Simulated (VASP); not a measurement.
# LaBi (P6_3/mmc) in VASP: a series of runs

The runs below take LaBi through single point, with PBE.

Program: VASP 6.6.1. These are calculated values, not measurements. Logs are shortened: lines on timing, memory, paths and dates and some standing lists are left out, and cuts for length are marked.

## 1. The structure

It takes space group P6_3/mmc (No. 194, hexagonal). Conventional cell: a = 4.655 Å, b = 4.655 Å, c = 8.140 Å, α = 90.00°, β = 90.00°, γ = 120.00°. La (site symmetry -3m) has 6 Bi at 3.37 Å as nearest neighbours. Bi (site symmetry -6m2) is surrounded by 6 La at 3.37 Å.

The cell was built by a generator and needn't be a form met in nature.

## 2. Single point, PBE

Contents of INCAR:

```
SYSTEM = LaBi
PREC = Accurate
ENCUT = 520
EDIFF = 1E-6
ISMEAR = -1
SIGMA = 0.02
LREAL = .False.
LASPH = .True.
NELM = 100
ALGO = Normal
ISIF = 2
LWAVE = .False.
LCHARG = .True.
GGA = PE
LELF = .True.
LVHAR = .True.
NBANDS = 34
```

Contents of KPOINTS:

```
regular mesh
0
Gamma
  6 6 2
  0 0 0
```

Contents of POSCAR:

```
LaBi
1.0
    4.6545493970      0.0000000000      0.0000000000
   -2.3272746985      4.0309580209      0.0000000000
    0.0000000000      0.0000000000      8.1404883113
La Bi
2 2
Direct
    0.0000000000      0.0000000000      0.0000000000
    0.0000000000      0.0000000000      0.5000000000
    0.3333333333      0.6666666667      0.2500000000
    0.6666666667      0.3333333333      0.7500000000
```

Potentials or basis: VASP PAW PBE potentials, release 64 (La, Bi_d).

Run with:

```
$ cat potpaw_PBE.64/La/POTCAR potpaw_PBE.64/Bi_d/POTCAR > POTCAR
$ mpirun -np 1 vasp_std > vasp.out
```

OUTCAR:

```text
SYSTEM = LaBi
   PREC = Accurate
   ENCUT = 520
   EDIFF = 1E-6
   ISMEAR = -1
   LREAL = .False.
   LASPH = .True.
   NELM = 100
   ISIF = 2
   GGA = PE

 ion  position               nearest neighbor table
   1  0.000  0.000  0.000-   3 3.37   4 3.37   3 3.37   4 3.37   4 3.37   3 3.37
   2  0.000  0.000  0.500-   3 3.37   4 3.37   3 3.37   4 3.37   4 3.37   3 3.37
   3  0.333  0.667  0.250-   1 3.37   2 3.37   1 3.37   2 3.37   1 3.37   2 3.37
   4  0.667  0.333  0.750-   1 3.37   2 3.37   1 3.37   2 3.37   1 3.37   2 3.37

  LATTYP: Found a hexagonal cell.
 ALAT       =     4.6545493970
 C/A-ratio  =     1.7489315543

  Lattice vectors:

 A1 = (   4.6545493970,   0.0000000000,   0.0000000000)
 A2 = (  -2.3272746985,   4.0309580209,   0.0000000000)
 A3 = (   0.0000000000,   0.0000000000,   8.1404883113)

Analysis of symmetry for initial positions (statically):
=====================================================================
 Subroutine PRICEL returns:
 Original cell was already a primitive cell.

 Routine SETGRP: Setting up the symmetry group for a
 hexagonal supercell.

 Subroutine GETGRP returns: Found 24 space group operations
 (whereof 12 operations were pure point group operations)
 out of a pool of 24 trial point group operations.

The static configuration has the point symmetry D_3d.
 The point group associated with its full space group is D_6h.

Analysis of symmetry for dynamics (positions and initial velocities):
=====================================================================
 Subroutine PRICEL returns:
 Original cell was already a primitive cell.

 Routine SETGRP: Setting up the symmetry group for a
 hexagonal supercell.

 Subroutine GETGRP returns: Found 24 space group operations
 (whereof 12 operations were pure point group operations)
 out of a pool of 24 trial point group operations.

The dynamic configuration has the point symmetry D_3d.
 The point group associated with its full space group is D_6h.

 Subroutine INISYM returns: Found 24 space group operations
 (whereof 12 operations are pure point group operations),
 and found     1 'primitive' translations

----------------------------------------------------------------------------------------

                                     Primitive cell

  volume of cell :     152.7342

  direct lattice vectors                    reciprocal lattice vectors
     4.654549397  0.000000000  0.000000000     0.214843568  0.124039992  0.000000000
    -2.327274699  4.030958021  0.000000000     0.000000000  0.248079984  0.000000000
     0.000000000  0.000000000  8.140488311     0.000000000  0.000000000  0.122842754

[... 79 lines left out ...]
   NSW    =      0    number of steps for IOM
   IBRION =     -1    ionic relax: 0-MD 1-quasi-New 2-CG
   NFREE  =      0    steps in history (QN), initial steepest desc. (CG)
   ISIF   =      2    stress and relaxation
   ISYM   =      2    0-nonsym 1-usesym 2-fastsym
   POTIM  = 0.5000    time-step for ionic-motion
   TEBEG  =    0.0;   TEEND  =   0.0 temperature during run
   PSTRESS=    0.0 pullay stress
   NELECT =      52.0000    total number of electrons
   NUPDOWN=      -1.0000    fix difference up-down
   EMIN   =  10.00;   EMAX   =-10.00  energy-range for DOS
   EFERMI =   0.00;   METHOD = LEGACY
   ISMEAR =    -1;   SIGMA  =   0.02  broadening in eV -4-tet -1-fermi 0-gaus
   EFERMI_NEDOS =   21; number of points for ismear=-14 and -15
   IALGO  =     38    algorithm
   IMIX   =      4    mixing-type and parameters
     AMIX     =   0.40;   BMIX     =  1.00
     AMIX_MAG =   1.60;   BMIX_MAG =  1.00
  volume/ion in A,a.u.               =      38.18       257.68
  Fermi-wavevector in a.u.,A,eV,Ry     =   1.143134  2.160210 17.779487  1.306755
  Thomas-Fermi vector in A             =   2.279830
   LORBIT       =      0    0 simple, 1 ext, 2 COOP (PROOUT), +10 PAW based schemes
   GGA     = PE    functional components
   LHFCALC =     F    Hartree Fock is set to
   AEXX    =    0.0000 exact exchange contribution
   IVDW    =     0    specifies the selected vdW correction
   LEPSILON=     F    determine dielectric tensor
   LRPA    =     F    only Hartree local field effects (RPA)
 non-spin polarized calculation
  energy-cutoff  :      520.00
  volume of cell :      152.73
 maximum number of plane-waves:      4129
 NGX is ok and might be reduce to    36
   NGX = 17   NGY = 17   NGZ = 31

 number of electron      52.0000004 magnetization

 Free energy of the ion-electron system (eV)
  ---------------------------------------------------
  ext. energy  EPLUGINS =         0.00000000
  ---------------------------------------------------
  free energy    TOTEN  =       -21.27083566 eV

  energy without entropy =      -21.26873037  energy(sigma->0) =      -21.26978301

 E-fermi :   6.2493     XC(G=0):  -9.2113

 val. band max:        6.2227962320   @ k =   0.5000   0.0000   0.0000
 cond. band min:       6.2945489007   @ k =   0.0000   0.0000   0.0000
 fundamental gap:      0.0717526688
 Fermi energy:         6.2493088727

 k-point     1 :       0.0000    0.0000    0.0000
  band No.  band energies     occupation
      1     -26.7284      2.00000
      2     -26.7024      2.00000
      3     -15.3179      2.00000
      4     -15.3179      2.00000
      5     -15.3149      2.00000
      6     -15.3149      2.00000
[... 507 lines left out ...]
     33       8.0513      0.00000
     34       8.0832      0.00000

------------------------ aborting loop because EDIFF is reached ----------------------------------------

  FORCE on cell =-STRESS in cart. coord.  units (eV):
  Direction    XX          YY          ZZ          XY          YZ          ZX
  --------------------------------------------------------------------------------------
  -------------------------------------------------------------------------------------
  Total       -0.0324366     -0.0324366      0.0915018      0.0000000      0.0000000      0.0000000
  in kB       -0.3402593     -0.3402593      0.9598510      0.0000000      0.0000000      0.0000000
  external PRESSURE =       0.0931108 kB  Pullay stress =       0.0000000 kB

 VOLUME and BASIS-vectors are now :
 -----------------------------------------------------------------------------
  energy-cutoff  :      520.00
  volume of cell :      152.73
      direct lattice vectors                 reciprocal lattice vectors
     4.654549397  0.000000000  0.000000000     0.214843568  0.124039992  0.000000000
    -2.327274699  4.030958021  0.000000000     0.000000000  0.248079984  0.000000000
     0.000000000  0.000000000  8.140488311     0.000000000  0.000000000  0.122842754

 POSITION                                       TOTAL-FORCE (eV/Angst)
 -----------------------------------------------------------------------------------
      0.00000      0.00000      0.00000        -0.000000      0.000000      0.000000
      0.00000      0.00000      4.07024        -0.000000      0.000000      0.000000
     -0.00000      2.68731      2.03512        -0.000000      0.000000     -0.000000
      2.32727      1.34365      6.10537         0.000000      0.000000     -0.000000
 -----------------------------------------------------------------------------------
    total drift:                               -0.000000      0.000000     -0.000000

  FREE ENERGIE OF THE ION-ELECTRON SYSTEM (eV)
  ---------------------------------------------------
  free  energy   TOTEN  =       -21.2708356598 eV

  energy  without entropy=      -21.2687303695  energy(sigma->0) =      -21.26978301
```

It took 66 s on 1 thread of AMD EPYC 9R45 (Zen 5), shared host; peak memory 0.27 GiB.

What came out:

```
Free energy            : -21.2708 eV
Pressure               : 0.0 GPa
Band gap on the k mesh : none (metal or under the smearing width)
```

Levels at points of the mesh, in eV from the Fermi level:
```tsv
k point	band 23	band 24	band 25	band 26	band 27	band 28	band 29	band 30
(0.00, 0.00, 0.00)	-1.31	-0.07	0.05	0.32	0.32	1.42	1.44	1.54
(0.50, 0.00, 0.00)	-1.46	-1.33	-0.84	-0.18	-0.03	1.53	1.62	1.68
(0.00, 0.00, 0.50)	-0.71	-0.71	-0.71	-0.71	1.12	1.12	1.62	1.62
(0.50, 0.00, 0.50)	-1.22	-1.22	-0.92	-0.92	0.85	0.85	1.66	1.66
```

Caveat: the k mesh is coarse (spacing up to 0.39 Å⁻¹), so the values aren't converged; spin-orbit coupling is left out, which moves the levels of the heavy elements.

## 3. Single point, PBE

Contents of INCAR:

```
SYSTEM = LaBi
PREC = Accurate
ENCUT = 520
EDIFF = 1E-6
ISMEAR = -1
SIGMA = 0.02
LREAL = .FALSE.
LASPH = .TRUE.
NELM = 100
ALGO = Normal
ISIF = 2
LWAVE = .FALSE.
LCHARG = .FALSE.
GGA = PE
NBANDS = 34
```

Contents of KPOINTS:

```
regular mesh
0
G
  6 6 2
  0 0 0
```

POSCAR is that of step 2.

Potentials or basis: VASP PAW PBE potentials, release 64 (La, Bi_d).

Run with:

```
$ cat potpaw_PBE.64/La/POTCAR potpaw_PBE.64/Bi_d/POTCAR > POTCAR
$ mpirun -np 1 vasp_std > vasp.out
```

OUTCAR:

```text
SYSTEM = LaBi
   PREC = Accurate
   ENCUT = 520
   EDIFF = 1E-6
   ISMEAR = -1
   LREAL = .FALSE.
   LASPH = .TRUE.
   NELM = 100
   ISIF = 2
   GGA = PE

 ion  position               nearest neighbor table
   1  0.000  0.000  0.000-   3 3.37   4 3.37   3 3.37   4 3.37   4 3.37   3 3.37
   2  0.000  0.000  0.500-   3 3.37   4 3.37   3 3.37   4 3.37   4 3.37   3 3.37
   3  0.333  0.667  0.250-   1 3.37   2 3.37   1 3.37   2 3.37   1 3.37   2 3.37
   4  0.667  0.333  0.750-   1 3.37   2 3.37   1 3.37   2 3.37   1 3.37   2 3.37

  LATTYP: Found a hexagonal cell.
 ALAT       =     4.6545493970
 C/A-ratio  =     1.7489315543

  Lattice vectors:

 A1 = (   4.6545493970,   0.0000000000,   0.0000000000)
 A2 = (  -2.3272746985,   4.0309580209,   0.0000000000)
 A3 = (   0.0000000000,   0.0000000000,   8.1404883113)

Analysis of symmetry for initial positions (statically):
=====================================================================
 Subroutine PRICEL returns:
 Original cell was already a primitive cell.

 Routine SETGRP: Setting up the symmetry group for a
 hexagonal supercell.

 Subroutine GETGRP returns: Found 24 space group operations
 (whereof 12 operations were pure point group operations)
 out of a pool of 24 trial point group operations.

The static configuration has the point symmetry D_3d.
 The point group associated with its full space group is D_6h.

Analysis of symmetry for dynamics (positions and initial velocities):
=====================================================================
 Subroutine PRICEL returns:
 Original cell was already a primitive cell.

 Routine SETGRP: Setting up the symmetry group for a
 hexagonal supercell.

 Subroutine GETGRP returns: Found 24 space group operations
 (whereof 12 operations were pure point group operations)
 out of a pool of 24 trial point group operations.

The dynamic configuration has the point symmetry D_3d.
 The point group associated with its full space group is D_6h.

 Subroutine INISYM returns: Found 24 space group operations
[... 110 lines left out ...]
     AMIX_MAG =   1.60;   BMIX_MAG =  1.00
  volume/ion in A,a.u.               =      38.18       257.68
  Fermi-wavevector in a.u.,A,eV,Ry     =   1.143134  2.160210 17.779487  1.306755
  Thomas-Fermi vector in A             =   2.279830
   LORBIT       =      0    0 simple, 1 ext, 2 COOP (PROOUT), +10 PAW based schemes
   GGA     = PE    functional components
   LHFCALC =     F    Hartree Fock is set to
   AEXX    =    0.0000 exact exchange contribution
   IVDW    =     0    specifies the selected vdW correction
   LEPSILON=     F    determine dielectric tensor
   LRPA    =     F    only Hartree local field effects (RPA)
 non-spin polarized calculation
  energy-cutoff  :      520.00
  volume of cell :      152.73
 maximum number of plane-waves:      4129
 NGX is ok and might be reduce to    36
   NGX = 17   NGY = 17   NGZ = 31

 number of electron      52.0000004 magnetization

 Free energy of the ion-electron system (eV)
  ---------------------------------------------------
  ext. energy  EPLUGINS =         0.00000000
  ---------------------------------------------------
  free energy    TOTEN  =       -21.27083566 eV

  energy without entropy =      -21.26873037  energy(sigma->0) =      -21.26978301

 E-fermi :   6.2493     XC(G=0):  -9.2113

 val. band max:        6.2227962320   @ k =   0.5000   0.0000   0.0000
 cond. band min:       6.2945489007   @ k =   0.0000   0.0000   0.0000
 fundamental gap:      0.0717526688
 Fermi energy:         6.2493088727

 k-point     1 :       0.0000    0.0000    0.0000
  band No.  band energies     occupation
      1     -26.7284      2.00000
      2     -26.7024      2.00000
      3     -15.3179      2.00000
      4     -15.3179      2.00000
      5     -15.3149      2.00000
      6     -15.3149      2.00000
[... 507 lines left out ...]
     33       8.0513      0.00000
     34       8.0832      0.00000

------------------------ aborting loop because EDIFF is reached ----------------------------------------

  FORCE on cell =-STRESS in cart. coord.  units (eV):
  Direction    XX          YY          ZZ          XY          YZ          ZX
  --------------------------------------------------------------------------------------
  -------------------------------------------------------------------------------------
  Total       -0.0324366     -0.0324366      0.0915018      0.0000000      0.0000000      0.0000000
  in kB       -0.3402593     -0.3402593      0.9598510      0.0000000      0.0000000      0.0000000
  external PRESSURE =       0.0931108 kB  Pullay stress =       0.0000000 kB

 VOLUME and BASIS-vectors are now :
 -----------------------------------------------------------------------------
  energy-cutoff  :      520.00
  volume of cell :      152.73
      direct lattice vectors                 reciprocal lattice vectors
     4.654549397  0.000000000  0.000000000     0.214843568  0.124039992  0.000000000
    -2.327274699  4.030958021  0.000000000     0.000000000  0.248079984  0.000000000
     0.000000000  0.000000000  8.140488311     0.000000000  0.000000000  0.122842754

 POSITION                                       TOTAL-FORCE (eV/Angst)
 -----------------------------------------------------------------------------------
      0.00000      0.00000      0.00000        -0.000000      0.000000      0.000000
      0.00000      0.00000      4.07024        -0.000000      0.000000      0.000000
     -0.00000      2.68731      2.03512        -0.000000      0.000000     -0.000000
      2.32727      1.34365      6.10537         0.000000      0.000000     -0.000000
 -----------------------------------------------------------------------------------
    total drift:                               -0.000000      0.000000     -0.000000

  FREE ENERGIE OF THE ION-ELECTRON SYSTEM (eV)
  ---------------------------------------------------
  free  energy   TOTEN  =       -21.2708356598 eV

  energy  without entropy=      -21.2687303695  energy(sigma->0) =      -21.26978301
```

OSZICAR:

```text
N       E                     dE             d eps       ncg     rms          rms(c)
DAV:   1     0.678317762430E+03    0.67832E+03   -0.21409E+04   952   0.212E+03
DAV:   2     0.102652472301E+03   -0.57567E+03   -0.56137E+03  1208   0.462E+02
DAV:   3    -0.121971193699E+02   -0.11485E+03   -0.11361E+03  1432   0.249E+02
DAV:   4    -0.204096339497E+02   -0.82125E+01   -0.78940E+01  1590   0.636E+01
DAV:   5    -0.212406278841E+02   -0.83099E+00   -0.82986E+00  1760   0.218E+01    0.415E+00
DAV:   6    -0.212611456857E+02   -0.20518E-01   -0.14032E+00  1736   0.692E+00    0.223E+00
DAV:   7    -0.212614459447E+02   -0.30026E-03   -0.30458E-01  1656   0.432E+00    0.676E-01
DAV:   8    -0.212697287414E+02   -0.82828E-02   -0.37178E-02  1816   0.156E+00    0.318E-01
DAV:   9    -0.212706548998E+02   -0.92616E-03   -0.38314E-03  1648   0.462E-01    0.479E-02
DAV:  10    -0.212708027047E+02   -0.14780E-03   -0.63943E-04  1808   0.187E-01    0.228E-02
DAV:  11    -0.212708347106E+02   -0.32006E-04   -0.10134E-04  1552   0.593E-02    0.912E-03
DAV:  12    -0.212708351494E+02   -0.43874E-06   -0.16928E-05  1596   0.314E-02    0.316E-03
DAV:  13    -0.212708356598E+02   -0.51044E-06   -0.26728E-06  1024   0.133E-02
   1 F= -.21270836E+02 E0= -.21269783E+02  d E =-.210529E-02
```

stdout:

```text
POSCAR found type information on POSCAR LaBi
 POSCAR found :  2 types and       4 ions
 scaLAPACK will be used
 LDA part: xc-table for (Slater+PW92), standard interpolation
 POSCAR, INCAR and KPOINTS ok, starting setup
 FFT: planning ... GRIDC
 FFT: planning ... GRID_SOFT
 FFT: planning ... GRID
 WAVECAR not read
 entering main loop
```

Wall time 64 s (1 thread of AMD EPYC 9R45 (Zen 5), shared host); peak memory 0.27 GiB.

What came out:

```yaml
Free_energy: -21.2708 eV
Pressure: 0.0 GPa
Band_gap_on_the_k_mesh: none (metal or under the smearing width)
```

Caveat: the k mesh is coarse (spacing up to 0.39 Å⁻¹), so the values aren't converged; spin-orbit coupling is left out, which moves the levels of the heavy elements.
